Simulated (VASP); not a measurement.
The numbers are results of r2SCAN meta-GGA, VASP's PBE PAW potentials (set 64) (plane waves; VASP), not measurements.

A VASP calculation is set up with these files.

**KPOINTS**
```
Automatic mesh
0
Gamma
9 9 4
0 0 0
```

File POSCAR:
```
ScSi
1
    3.4723977033    -0.0000000000    -0.0000000000
   -1.7361988517     3.0071845937     0.0000000000
   -0.0000000000     0.0000000000     7.6690517465
Sc Si
2 2
Direct
  0.0000000000   0.0000000000   0.0000000000
  0.0000000000   0.0000000000   0.5000000000
  0.3333330000   0.6666670000   0.2500000000
  0.6666670000   0.3333330000   0.7500000000
```

### INCAR
```
ALGO=Normal
EDIFF=1E-6
EDIFFG=-0.02
ENCUT=400
IBRION=2
ISIF=3
ISMEAR=1
LASPH=.TRUE.
LCHARG=.FALSE.
LMAXMIX=4
LMIXTAU=.TRUE.
LREAL=.FALSE.
LWAVE=.FALSE.
METAGGA=R2SCAN
NELM=100
NSW=60
PREC=Accurate
SIGMA=0.1
SYSTEM=ScSi
```

POTCAR, in this order: Sc_sv Si (PBE.64 set). Program: vasp_std.

Question: Estimate the energy per atom (σ→0), volume per atom, band gap (on the k-mesh).

Answer: 
```yaml
energy per atom (σ→0): -1010.6 kJ/mol-atom
band gap (on the k-mesh): none (metal, semimetal or under 0.01 eV)
volume_per_atom: 20.20 Å^3/atom
```

File OSZICAR:
```
...
DAV:   2    -0.418956576448E+02    0.18119E-02   -0.68494E-03  1830   0.111E+00    0.852E-02
DAV:   3    -0.418955922243E+02    0.65420E-04   -0.37527E-04  2057   0.208E-01    0.394E-02
DAV:   4    -0.418955216227E+02    0.70602E-04   -0.11224E-04  1838   0.104E-01    0.156E-02
DAV:   5    -0.418955404877E+02   -0.18865E-04   -0.37791E-05  1618   0.576E-02    0.738E-03
DAV:   6    -0.418955245719E+02    0.15916E-04   -0.23519E-05  1482   0.497E-02    0.451E-03
DAV:   7    -0.418955358629E+02   -0.11291E-04   -0.75758E-06  1529   0.303E-02    0.121E-03
DAV:   8    -0.418955352924E+02    0.57051E-06   -0.29025E-07   684   0.699E-03
   9 F= -.41895535E+02 E0= -.41895569E+02  d E =-.202637E-03
```

The structure was generated: ScSi was put into the NiAs type type (P6_3/mmc), which need not be its known phase. This run relaxes it. Symmetry was kept, so distortions that lower it aren't found. The start is the result of an earlier pass.
